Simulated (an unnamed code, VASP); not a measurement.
# Si (diamond-structure Si, size series): VASP beside the unnamed code

Aim: how closely do two programs agree when they are given the same cell, functional and k mesh? Of the first pair: The cell is taken from a series of runs on this material, whose earlier steps may have relaxed, scaled, displaced or heated it; both programs get it as it stands.

Main program and level: unnamed code; plane waves, with VASP 6.6.1 beside it; PBE.

### 1. The structure

The cell holds 64 atoms: 64 Si. Its edges and angles: a = 10.972 Å, b = 10.971 Å, c = 10.972 Å, α = 90.0°, β = 90.0°, γ = 90.0°. It derives from Si (diamond-structure), repeated 2×2×2. As first built, before any earlier steps moved the atoms or strained the cell (in the runner's words): diamond-structure Si (a = 5.431 A), 2 x 2 x 2 conventional cells; every coordinate displaced by a Gaussian of 0.05 A.

### 2. The unnamed code: single point, PBE, pair 1

The unnamed code runs on its default PAW (the set named soft_2) files.

With cell and atoms fixed, the geometry can't cause a difference; cores, projectors, grids and the points listed under the comparison can.

input.yaml

```yaml
crystal:
  lattice:
    - [10.97162, 6.0e-05, 2.0e-05]
    - [6.0e-05, 10.97137, -6.0e-05]
    - [2.0e-05, -6.0e-05, 10.9716]
  atoms:
    - { symbol: Si, position: [0.00018, 0.99969, 0.00057] }
    - { symbol: Si, position: [0.12521, 0.12467, 0.12556] }
    - { symbol: Si, position: [0.00019, 0.24966, 0.25056] }
    - { symbol: Si, position: [0.12516, 0.37465, 0.37558] }
    - { symbol: Si, position: [0.25016, 0.99965, 0.25059] }
    - { symbol: Si, position: [0.37517, 0.12467, 0.37556] }
    - { symbol: Si, position: [0.25021, 0.24968, 0.00057] }
    - { symbol: Si, position: [0.3752, 0.37468, 0.12558] }
    - { symbol: Si, position: [0.00018, 0.99969, 0.50057] }
    - { symbol: Si, position: [0.12521, 0.12467, 0.62557] }
    - { symbol: Si, position: [0.00019, 0.24966, 0.75056] }
    - { symbol: Si, position: [0.12517, 0.37465, 0.87559] }
    - { symbol: Si, position: [0.25017, 0.99965, 0.75059] }
    - { symbol: Si, position: [0.37518, 0.12467, 0.87556] }
    - { symbol: Si, position: [0.2502, 0.24968, 0.50058] }
    - { symbol: Si, position: [0.37519, 0.37469, 0.62558] }
    - { symbol: Si, position: [0.00018, 0.49969, 0.00057] }
    - { symbol: Si, position: [0.1252, 0.62467, 0.12557] }
    - { symbol: Si, position: [0.00019, 0.74966, 0.25057] }
    - { symbol: Si, position: [0.12517, 0.87465, 0.3756] }
    - { symbol: Si, position: [0.25017, 0.49965, 0.25058] }
    - { symbol: Si, position: [0.37517, 0.62467, 0.37556] }
    - { symbol: Si, position: [0.2502, 0.74968, 0.00059] }
    - { symbol: Si, position: [0.3752, 0.87469, 0.12559] }
    - { symbol: Si, position: [0.00018, 0.49969, 0.50056] }
    - { symbol: Si, position: [0.1252, 0.62467, 0.62557] }
    - { symbol: Si, position: [0.00018, 0.74966, 0.75057] }
    - { symbol: Si, position: [0.12517, 0.87465, 0.87559] }
    - { symbol: Si, position: [0.25016, 0.49965, 0.75058] }
    - { symbol: Si, position: [0.37516, 0.62467, 0.87556] }
    - { symbol: Si, position: [0.2502, 0.74968, 0.50059] }
    - { symbol: Si, position: [0.3752, 0.87467, 0.62558] }
    - { symbol: Si, position: [0.50018, 0.99969, 0.00057] }
    - { symbol: Si, position: [0.62521, 0.12467, 0.12557] }
    - { symbol: Si, position: [0.50019, 0.24965, 0.25056] }
    - { symbol: Si, position: [0.62516, 0.37465, 0.37559] }
    - { symbol: Si, position: [0.75017, 0.99965, 0.25059] }
    - { symbol: Si, position: [0.87518, 0.12468, 0.37556] }
    - { symbol: Si, position: [0.75021, 0.24968, 0.00058] }
    - { symbol: Si, position: [0.8752, 0.37469, 0.12559] }
    - { symbol: Si, position: [0.50017, 0.99969, 0.50057] }
    - { symbol: Si, position: [0.62521, 0.12466, 0.62556] }
    - { symbol: Si, position: [0.50019, 0.24966, 0.75056] }
    - { symbol: Si, position: [0.62517, 0.37465, 0.87558] }
    - { symbol: Si, position: [0.75016, 0.99965, 0.7506] }
    - { symbol: Si, position: [0.87518, 0.12467, 0.87555] }
    - { symbol: Si, position: [0.7502, 0.24968, 0.50058] }
    - { symbol: Si, position: [0.8752, 0.37468, 0.62557] }
    - { symbol: Si, position: [0.50018, 0.49969, 0.00057] }
    - { symbol: Si, position: [0.62519, 0.62467, 0.12558] }
    - { symbol: Si, position: [0.50018, 0.74966, 0.25057] }
    - { symbol: Si, position: [0.62516, 0.87465, 0.37559] }
    - { symbol: Si, position: [0.75016, 0.49965, 0.25059] }
    - { symbol: Si, position: [0.87516, 0.62468, 0.37556] }
    - { symbol: Si, position: [0.7502, 0.74968, 0.0006] }
    - { symbol: Si, position: [0.8752, 0.87469, 0.12559] }
    - { symbol: Si, position: [0.50018, 0.49969, 0.50057] }
    - { symbol: Si, position: [0.6252, 0.62466, 0.62557] }
    - { symbol: Si, position: [0.50019, 0.74966, 0.75058] }
    - { symbol: Si, position: [0.62517, 0.87465, 0.8756] }
    - { symbol: Si, position: [0.75017, 0.49965, 0.75059] }
    - { symbol: Si, position: [0.87517, 0.62467, 0.87556] }
    - { symbol: Si, position: [0.7502, 0.74968, 0.50059] }
    - { symbol: Si, position: [0.87519, 0.87469, 0.62559] }
kpoints:
  mp_grid: { grid: [1, 1, 1] }
hamiltonian:
  xc: pbe
scf:
  occupations: { method: fixed }
output:
  forces: true
  stress: true
  populations: intrinsic
  dos:
    method: { smearing: { sigma: 0.15 } }
    de: 0.1
    projected: { site_lists: { Si: [Si] } }
  eigenvalues: true
  write_density: true
  write_potential: true
  volumetric_format: npy
  elf: true
```

Run with:

```bash
> dft run input.yaml --threads 4 --pin off --max-ram 8192MiB --backend cpu --events-out ev --progress --plain --runs-dir out
```

Numbers of over 12 decimals in the logs are rounded to 6 here.

The program printed:

```text
Warning: at least one further symmetry operation maps every atom of the structure, as the run holds it, onto an atom to within 2.24e-5 (fractional), and is not used: no operation is sought that the atoms, as the run holds them, miss by more than 2.00e-5, twice crystal.symmetry.tolerance (1.0e-5). The run uses 1 unitary operations. The run imposes no operation that its atoms and lattice do not hold. Figures that only  [...]
Engine: dft, aarch64-unknown-linux-gnu
Pseudopotentials: kind: paw
Pseudopotential: Si, paw, valence charge 4, recommended cutoff 420 eV (normal), Si.paw
Functional definition: PBE
  parameter kappa = 0.804
  parameter beta = 0.066725
  exchange = pbe_x(kappa = kappa, mu = beta*pi^2/3)
  correlation = pbe_c(beta = beta)
Crystal: 64 atoms, lattice volume = 1320.692 Å³
Basis set: ecut = 420 eV, 25725 PW (Γ), exchange–correlation on 150×150×150 points (8 copies of the dense FFT grid, shifted against one another)
Bands: 192, of which v1, the nominal top of the filled ones, is band 128 counted from 1 (127 counted from 0)
Symmetry: 1 space group operations
Space group: P1 (ITA 1), of the structure as read, at distance tolerance 1.1e-4 Å
k-points: 1
Non-local potential: Si, projectors of the file, l = 0: 2, l = 1: 2, l = 2: 2
PAW form: soft (Blöchl's): semilocal exchange-correlation on the pseudo side does not see the compensation charge
PAW one-centre angular grid: Si, 110 points (default); XC on 64 Gauss nodes
Initial density: superposition of atomic densities (neutral atoms: chi_scale 0, normalization atom), corrected by the library's trained network
Initial wavefunctions: pseudopotential atomic-orbital guess
Functional: x = pbe(κ = 0.804, μ = 0.219515), c = pbe(β = 0.066725)
SCF iter   1: F=—  HF=-40685.199616 eV  |F-HF|=—  |Δ(HF+E_count)|=         —  Δρ=1.73e-3  dr2=6.28e-2  ethr=1.77e-3  ⟨swp⟩=5.0  Hψ=713  notcnv=0  defer=58
preconditioner: auto → Resta (q_TF=auto, 2.076 Å⁻¹)  ε∞=5.3  [insulator: Δε(μ)=0.764 eV  Ē_g=7.914 eV  n_scr=202 (ndim 8)  ℏωp=16.3 eV  f_vac=0.000  ε∞_Penn≈5.3]
SCF iter   2: F=—  HF=-40685.192657 eV  |F-HF|=—  |Δ(HF+E_count)|=   6.96e-3  Δρ=1.07e-3  dr2=2.58e-2  ethr=2.45e-5  ⟨swp⟩=2.0  Hψ=227  notcnv=0  defer=58
SCF iter   3: F=—  HF=-40685.188284 eV  |F-HF|=—  |Δ(HF+E_count)|=   4.37e-3  Δρ=2.06e-4  dr2=3.18e-4  ethr=1.01e-5  ⟨swp⟩=2.0  Hψ=227  notcnv=0  defer=58
SCF iter   4: F=—  HF=-40685.188723 eV  |F-HF|=—  |Δ(HF+E_count)|=   4.39e-4  Δρ=4.53e-5  dr2=5.09e-5  ethr=1.24e-7  ⟨swp⟩=2.0  Hψ=227  notcnv=0  defer=58
SCF iter   5: F=—  HF=-40685.188231 eV  |F-HF|=—  |Δ(HF+E_count)|=   4.92e-4  Δρ=8.14e-6  dr2=1.41e-6  ethr=1.99e-8  ⟨swp⟩=2.0  Hψ=259  notcnv=0  defer=58
SCF iter   6: F=-40685.188232 eV  HF=-40685.188232 eV  |F-HF|=3.06e-9  |Δ(HF+E_count)|=   1.76e-6  Δρ=1.87e-6  dr2=7.62e-8  ethr=3.91e-11  ⟨swp⟩=46.0  Hψ=2354  notcnv=0
SCF 1 converged in 6 iterations: F = -40685.188232 eV  dr2 = 7.62e-8
  greatest PAW one-centre occupation: 0.623 electrons in one spin orbital (limit 2), on the Si atom at site 50 (counted from 0), in its partial waves of l = 0
SCF converged after 6 iterations
Free energy (F): -40685.188232 eV
Harris-Foulkes:  -40685.188232 eV  (|F-HF|=3.06e-9)
Internal energy: -40685.188232 eV  (E = F + TS)
E sigma→0 (E₀):  -40685.188232 eV
Fermi energy:    5.966012 eV
--- Per-component energies (eV) ---
  E_band       = 257.675202
  E_kinetic    = 2577.843658
  E_local      = -1831.748393  (includes V_loc(G=0)·N_el)
  E_nonlocal   = 1649.234193
  E_hartree    = 500.929989
  E_xc         = -3521.627093
  E_vxc        = -2978.580640  (∫ρ·V_xc dr)
  E_paw        = -32820.209529  (= ΣΔE_a)
  E_vpaw       = -160.927835  (= ΣTr[D̂ρ^β])
  E_aug_tail   = 0.000394  (compensation charges beyond the density's cutoff)
  E_ewald      = -7239.611452
  E_smearing   = -0.000000  (= −TS)
  E_closure    = 0.000000  (closes the sum)
  Σ components = -40685.188232   (vs F -40685.188232, Δ=0.00e0)
--- Forces (eV/Å), atoms counted from 1 ---
  atom   1  Si     0.00052125    -0.00067870    -0.00033711
  atom   2  Si    -0.00098916     0.00007778     0.00041959
  atom   3  Si     0.00015668    -0.00024411    -0.00030471
  atom   4  Si     0.00170348     0.00101225     0.00029154
  atom   5  Si     0.00072602     0.00044840    -0.00017608
  atom   6  Si    -0.00000594     0.00015951     0.00007470
  atom   7  Si    -0.00046687    -0.00027823     0.00082722
  atom   8  Si    -0.00007227    -0.00010215    -0.00046896
  atom   9  Si     0.00016645    -0.00022518     0.00089416
  atom  10  Si    -0.00095803    -0.00059161     0.00007707
  atom  11  Si     0.00024585     0.00021527    -0.00011323
  atom  12  Si    -0.00022618     0.00091800    -0.00056285
  atom  13  Si     0.00076398    -0.00028112    -0.00083614
  atom  14  Si     0.00015219    -0.00006063    -0.00038617
  atom  15  Si    -0.00040358     0.00038102    -0.00054355
  atom  16  Si     0.00046811    -0.00093290    -0.00028111
  atom  17  Si     0.00031888    -0.00057092     0.00010253
  atom  18  Si    -0.00032493    -0.00024446     0.00021746
  atom  19  Si    -0.00033048     0.00024956     0.00028651
  atom  20  Si    -0.00014143     0.00070451    -0.00081522
  atom  21  Si    -0.00020842    -0.00002530     0.00029514
  atom  22  Si    -0.00018029     0.00000198     0.00073897
  atom  23  Si    -0.00006066     0.00028761    -0.00038932
  atom  24  Si    -0.00098232    -0.00053700    -0.00086514
[...]
atom  57  Si    -0.00044076    -0.00072766    -0.00005451
  atom  58  Si    -0.00024214     0.00101913     0.00110004
  atom  59  Si    -0.00007578    -0.00088094    -0.00111531
  atom  60  Si     0.00013593     0.00050836     0.00025308
  atom  61  Si     0.00054877    -0.00027806    -0.00150424
  atom  62  Si    -0.00014278     0.00039174     0.00145618
  atom  63  Si    -0.00116035     0.00032368    -0.00026945
  atom  64  Si     0.00011150    -0.00033027    -0.00045604
  max |Σ_I F_I| component: 9.20e-7 eV/Å
--- Stress (GPa, compression-positive) ---
        0.010148      -0.000386      -0.000015
       -0.000386       0.012292       0.000616
       -0.000015       0.000616       0.010319
  P = ⅓ Tr σ = 0.0109 GPa (0.109 kbar)
--- Band table (eV) ---
  k-point 0: bands = [... 124 lower, 4.7895, 5.9657, 5.9657, 5.9660, 6.7125, 6.7125, 6.7126, 6.7126, ... 60 higher]
--- intrinsic populations: 64 sites ---
  site symbol       q [e]
     0     Si      4.0000
     1     Si      4.0000
     2     Si      4.0000
     3     Si      4.0000
     4     Si      4.0000
     5     Si      4.0000
     6     Si      4.0000
     7     Si      4.0000
     8     Si      4.0000
     9     Si      4.0000
    10     Si      4.0000
    11     Si      4.0000
    12     Si      4.0000
    13     Si      4.0000
    14     Si      4.0000
    15     Si      4.0000
    16     Si      4.0000
    17     Si      4.0000
    18     Si      4.0000
    19     Si      4.0000
    20     Si      4.0000
    21     Si      4.0000
    22     Si      4.0000
    23     Si      4.0000
[...]
56     Si      4.0000
    57     Si      4.0000
    58     Si      4.0000
    59     Si      4.0000
    60     Si      4.0000
    61     Si      4.0000
    62     Si      4.0000
    63     Si      4.0000
  spilling = 0.000000 (of n_electrons = 256.000000)
```

It took 11 s on 4 threads of Arm Neoverse V1, shared host; peak memory 1 GiB.

### 3. VASP: single point, PBE, pair 1

The same cell, functional and mesh now go to VASP, with its own data sets.

Lines of VASP's logs that name or quote its potential files are left out.

INCAR

```
SYSTEM = Si
PREC = Accurate
ENCUT = 500
EDIFF = 1E-06
NELM = 120
ISMEAR = 0
SIGMA = 0.01
LREAL = Auto
ALGO = Normal
GGA = PE
NBANDS = 176
LORBIT = 11
LWAVE = .FALSE.
LCHARG = .FALSE.
ISIF = 2
LASPH = .TRUE.
GGA_COMPAT = .FALSE.
EFERMI = MIDGAP
NCORE = 2
```

POSCAR

```
Si
1.0
   10.9716200000      0.0000600000      0.0000200000
    0.0000600000     10.9713700000     -0.0000600000
    0.0000200000     -0.0000600000     10.9716000000
Si
64
Direct
    0.0001728125      0.9996821875      0.0005703125
    0.1251975000      0.1246575000      0.1255700000
    0.0001971875      0.2496578125      0.2505703125
    0.1251725000      0.3746575000      0.3755950000
    0.2501728125      0.9996578125      0.2505946875
    0.3751725000      0.1246825000      0.3755700000
    0.2501971875      0.2496821875      0.0005946875
    0.3751975000      0.3746825000      0.1255950000
    0.0001728125      0.9996821875      0.5005703125
    0.1251975000      0.1246575000      0.6255700000
    0.0001971875      0.2496578125      0.7505703125
    0.1251725000      0.3746575000      0.8755950000
    0.2501728125      0.9996578125      0.7505946875
    0.3751725000      0.1246825000      0.8755700000
    0.2501971875      0.2496821875      0.5005946875
    0.3751975000      0.3746825000      0.6255950000
    0.0001728125      0.4996821875      0.0005703125
    0.1251975000      0.6246575000      0.1255700000
    0.0001971875      0.7496578125      0.2505703125
    0.1251725000      0.8746575000      0.3755950000
    0.2501728125      0.4996578125      0.2505946875
    0.3751725000      0.6246825000      0.3755700000
    0.2501971875      0.7496821875      0.0005946875
    0.3751975000      0.8746825000      0.1255950000
    0.0001728125      0.4996821875      0.5005703125
    0.1251975000      0.6246575000      0.6255700000
    0.0001971875      0.7496578125      0.7505703125
    0.1251725000      0.8746575000      0.8755950000
    0.2501728125      0.4996578125      0.7505946875
    0.3751725000      0.6246825000      0.8755700000
    0.2501971875      0.7496821875      0.5005946875
    0.3751975000      0.8746825000      0.6255950000
    0.5001728125      0.9996821875      0.0005703125
    0.6251975000      0.1246575000      0.1255700000
    0.5001971875      0.2496578125      0.2505703125
    0.6251725000      0.3746575000      0.3755950000
    0.7501728125      0.9996578125      0.2505946875
    0.8751725000      0.1246825000      0.3755700000
    0.7501971875      0.2496821875      0.0005946875
    0.8751975000      0.3746825000      0.1255950000
    0.5001728125      0.9996821875      0.5005703125
    0.6251975000      0.1246575000      0.6255700000
    0.5001971875      0.2496578125      0.7505703125
    0.6251725000      0.3746575000      0.8755950000
    0.7501728125      0.9996578125      0.7505946875
    0.8751725000      0.1246825000      0.8755700000
    0.7501971875      0.2496821875      0.5005946875
    0.8751975000      0.3746825000      0.6255950000
    0.5001728125      0.4996821875      0.0005703125
    0.6251975000      0.6246575000      0.1255700000
    0.5001971875      0.7496578125      0.2505703125
    0.6251725000      0.8746575000      0.3755950000
    0.7501728125      0.4996578125      0.2505946875
    0.8751725000      0.6246825000      0.3755700000
    0.7501971875      0.7496821875      0.0005946875
    0.8751975000      0.8746825000      0.1255950000
    0.5001728125      0.4996821875      0.5005703125
    0.6251975000      0.6246575000      0.6255700000
    0.5001971875      0.7496578125      0.7505703125
    0.6251725000      0.8746575000      0.8755950000
    0.7501728125      0.4996578125      0.7505946875
    0.8751725000      0.6246825000      0.8755700000
    0.7501971875      0.7496821875      0.5005946875
    0.8751975000      0.8746825000      0.6255950000
```

KPOINTS

```
Automatic mesh
0
Gamma
1 1 1
0 0 0
```

The projector-augmented-wave data sets are Si (PBE family, release 64).

Run with:

```bash
> mpirun -np 8 vasp_gam
```

The program printed:

```text
[banner, memory and clock lines left out]
running    8 mpi-ranks, on    1 nodes
[...]
LDA part: xc-table for (Slater+PW92), standard interpolation
 POSCAR, INCAR and KPOINTS ok, starting setup
[...]
entering main loop
       N       E                     dE             d eps       ncg     rms          rms(c)
DAV:   1     0.123943729601E+04    0.12394E+04   -0.10784E+05   352   0.123E+03
DAV:   2    -0.187061310121E+03   -0.14265E+04   -0.13299E+04   472   0.208E+02
DAV:   3    -0.342437036260E+03   -0.15538E+03   -0.15086E+03   440   0.598E+01
DAV:   4    -0.346477669170E+03   -0.40406E+01   -0.40119E+01   424   0.116E+01
[...]
DAV:  12    -0.340560735536E+03   -0.25356E-04   -0.31239E-05   400   0.108E-02    0.145E-02
DAV:  13    -0.340560727179E+03    0.83570E-05   -0.42788E-06   328   0.310E-03    0.171E-03
DAV:  14    -0.340560726947E+03    0.23284E-06   -0.13667E-07   200   0.774E-04
   1 F= -.34056073E+03 E0= -.34056073E+03  d E =0.000000E+00
```

From OUTCAR (step 3):

```text
  Total       -0.9459397     -0.8874327     -0.8356095     -0.0000100      0.0000094     -0.0000032
  in kB       -1.1475522     -1.0765754     -1.0137069     -0.0000122      0.0000114     -0.0000039
  external PRESSURE =      -1.0792781 kB  Pullay stress =       0.0000000 kB

 POSITION                                       TOTAL-FORCE (eV/Angst)
 -----------------------------------------------------------------------------------
      0.00196     10.96788      0.00620         0.000316     -0.000124     -0.000075
      1.37363      1.36766      1.37770        -0.000376      0.000194      0.000018
      0.00218      2.73907      2.74914        -0.000316      0.000124     -0.000075
      1.37338      4.11049      4.12086         0.000376      0.000194     -0.000018
      2.74487     10.96762      2.74937         0.000316      0.000124      0.000075
      4.11627      1.36794      4.12060         0.000376     -0.000194      0.000018
      2.74508      2.73937      0.00651        -0.000316     -0.000124      0.000075
      4.11655      4.11080      1.37796        -0.000376     -0.000194     -0.000018
      0.00197     10.96785      5.49200         0.000316     -0.000124     -0.000075
      1.37364      1.36763      6.86350        -0.000376      0.000194      0.000018
      0.00219      2.73904      8.23494        -0.000316      0.000124     -0.000075
      1.37339      4.11046      9.60666         0.000376      0.000194     -0.000018
      2.74488     10.96759      8.23517         0.000316      0.000124      0.000075
      4.11628      1.36791      9.60640         0.000376     -0.000194      0.000018
[...]
-----------------------------------------------------------------------------------
    total drift:                               -0.000003      0.000005     -0.000012

  FREE ENERGIE OF THE ION-ELECTRON SYSTEM (eV)
  ---------------------------------------------------
  free  energy   TOTEN  =      -340.5607269465 eV

  energy  without entropy=     -340.5607269465  energy(sigma->0) =     -340.56072695

[... 2 further parts left out ...]
```

The run ends at a pressure of -0.11 GPa, with forces up to 4.2e-4 eV/Å.

### 4. Differences

Known differences besides the potentials themselves: fixed occupations in the unnamed code, narrow Gaussian smearing in VASP; the cutoff is 420 eV in the unnamed code and 500 eV in VASP (PREC = Accurate, projectors in real space). Total energies have different zeros and are not compared.

The two programs side by side:

```csv
quantity,unnamed code,VASP,difference
pressure (GPa),0.01,-0.11,+0.12
gap on the k mesh (eV),0.746,0.748,-0.002
```

A gap on the mesh is an upper bound, since the band edges may lie between its points.

(Part 1 of 2 ends here.)

[Lines on the potential files, build, host, timing and source positions are cut from VASP's logs without a mark.]

[Logs are printed without paths, hosts, clocks, repeated set-up lines and the standing remarks that a program may print on its own settings, such as how far it seeks lower states.]

[Hosts, paths, dates, database ids (printed as entryN), source tags and the programs' standing remarks are cut or masked in the printed files.]

[VASP runs that did not converge can be left out without a line of their own.]
